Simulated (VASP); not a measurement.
All values below come from AM05 GGA, VASP's PBE PAW potentials (set 64) (plane waves; VASP 6.6.1).

VASP ran on this input.

INCAR:
```
SYSTEM = EuS
PREC = Accurate
ENCUT = 520
EDIFF = 1E-7
NELM = 100
ALGO = Normal
LREAL = .FALSE.
LASPH = .TRUE.
ISMEAR = 0
SIGMA = 0.05
GGA = AM
LMAXMIX = 6
LWAVE = .FALSE.
LCHARG = .FALSE.
ISIF = 2
```

File KPOINTS:
```
Automatic mesh
0
Gamma
8 8 8
0 0 0
```

POSCAR:
```
EuS
4.0989860
  0.0000000000   0.7071067616   0.7071067616
  0.7071067616   0.0000000000   0.7071067616
  0.7071067616   0.7071067616   0.0000000000
Eu S
1 1
Cartesian
  0.0000000000   0.0000000000   0.0000000000
  0.7071067616   0.7071067616   0.7071067616
```

POTCAR, in this order: Eu_2 S (PBE.64 set). Program: vasp_std.

Output

File OSZICAR:
```
       N       E                     dE             d eps       ncg     rms          rms(c)
DAV:   1     0.738599471997E+02    0.73860E+02   -0.59243E+03   654   0.113E+03
DAV:   2    -0.453140042294E+01   -0.78391E+02   -0.72627E+02   938   0.297E+02
DAV:   3    -0.108855348390E+02   -0.63541E+01   -0.58989E+01  1050   0.651E+01
DAV:   4    -0.109993940430E+02   -0.11386E+00   -0.11362E+00  1040   0.768E+00
DAV:   5    -0.110014223949E+02   -0.20284E-02   -0.20270E-02   975   0.800E-01    0.153E+01
DAV:   6    -0.107805773092E+02    0.22085E+00   -0.67735E-01  1028   0.507E+00    0.103E+01
DAV:   7    -0.108008294898E+02   -0.20252E-01   -0.15447E-01  1121   0.280E+00    0.243E+00
DAV:   8    -0.108010848021E+02   -0.25531E-03   -0.24631E-02  1025   0.108E+00    0.976E-02
DAV:   9    -0.108015297324E+02   -0.44493E-03   -0.73745E-04   823   0.240E-01    0.105E-01
DAV:  10    -0.108018899728E+02   -0.36024E-03   -0.47620E-04   781   0.168E-01    0.473E-02
DAV:  11    -0.108018938398E+02   -0.38670E-05   -0.33213E-05  1044   0.465E-02    0.144E-02
DAV:  12    -0.108018950119E+02   -0.11721E-05   -0.33224E-06   840   0.137E-02    0.942E-03
DAV:  13    -0.108018949939E+02    0.18059E-07   -0.55745E-07  1105   0.662E-03
   1 F= -.10801895E+02 E0= -.10801895E+02  d E =-.100845E-14
```

OUTCAR:
```
------------------------ aborting loop because EDIFF is reached ----------------------------------------
  FORCE on cell =-STRESS in cart. coord.  units (eV):
  Direction    XX          YY          ZZ          XY          YZ          ZX
  --------------------------------------------------------------------------------------
  Total        0.0000443      0.0000443      0.0000443      0.0000000      0.0000000      0.0000000
  in kB        0.0014590      0.0014590      0.0014590      0.0000000      0.0000000      0.0000000
  external PRESSURE =       0.0014590 kB  Pullay stress =       0.0000000 kB
  volume of cell :       48.70
      direct lattice vectors                 reciprocal lattice vectors
     0.000000000  2.898420716  2.898420716    -0.172507737  0.172507737  0.172507737
     2.898420716  0.000000000  2.898420716     0.172507737 -0.172507737  0.172507737
     2.898420716  2.898420716  0.000000000     0.172507737  0.172507737 -0.172507737
  FREE ENERGIE OF THE ION-ELECTRON SYSTEM (eV)
  ---------------------------------------------------
  free  energy   TOTEN  =       -10.8018949939 eV

  energy  without entropy=      -10.8018949939  energy(sigma->0) =      -10.80189499
```
(Selected blocks of OUTCAR.)

File OUTCAR:
```
 val. band max:        2.1542939035   @ k =   0.0000   0.0000   0.0000

 cond. band min:       3.9766967701   @ k =   0.5000   0.5000   0.0000


 Fermi energy:         2.4083732067

 k-point     1 :       0.0000    0.0000    0.0000
  band No.  band energies     occupation
      1     -13.7781      2.00000
      2     -13.7781      2.00000
      3     -13.7781      2.00000
      4      -8.9974      2.00000
      5       2.1543      2.00000
      6       2.1543      2.00000
      7       2.1543      2.00000
      8       6.1412      0.00000
      9       6.1412      0.00000
     10       6.1412      0.00000
     11       6.2536      0.00000

 k-point     2 :       0.1250    0.0000    0.0000
  band No.  band energies     occupation
      1     -13.8835      2.00000
      2     -13.7836      2.00000
      3     -13.7836      2.00000
      4      -8.8155      2.00000
      5       1.5033      2.00000
      6       1.8521      2.00000
      7       1.8521      2.00000
      8       6.1637      0.00000
      9       6.4360      0.00000
     10       6.4360      0.00000
     11       7.0435      0.00000

 k-point     3 :       0.2500    0.0000    0.0000
  band No.  band energies     occupation
      1     -14.1152      2.00000
      2     -13.7966      2.00000
      3     -13.7966      2.00000
      4      -8.3851      2.00000
      5       0.3660      2.00000
      6       1.2842      2.00000
      7       1.2842      2.00000
      8       6.3965      0.00000
      9       7.2396      0.00000
     10       7.2396      0.00000
     11       8.5482      0.00000

 k-point     4 :       0.3750    0.0000    0.0000
  band No.  band energies     occupation
      1     -14.3220      2.00000
      2     -13.8095      2.00000
      3     -13.8095      2.00000
      4      -7.9541      2.00000
      5      -0.5295      2.00000
      6       0.8428      2.00000
      7       0.8428      2.00000
      8       7.0720      0.00000
      9       8.4191      0.00000
...
```

The 4f electrons are frozen in the core of the lanthanide potential, so 4f levels, which can set the real gap, and their magnetism are missing.

The compound is EuS in the rock salt structure. It was relaxed first, which changed the volume by -8 %.
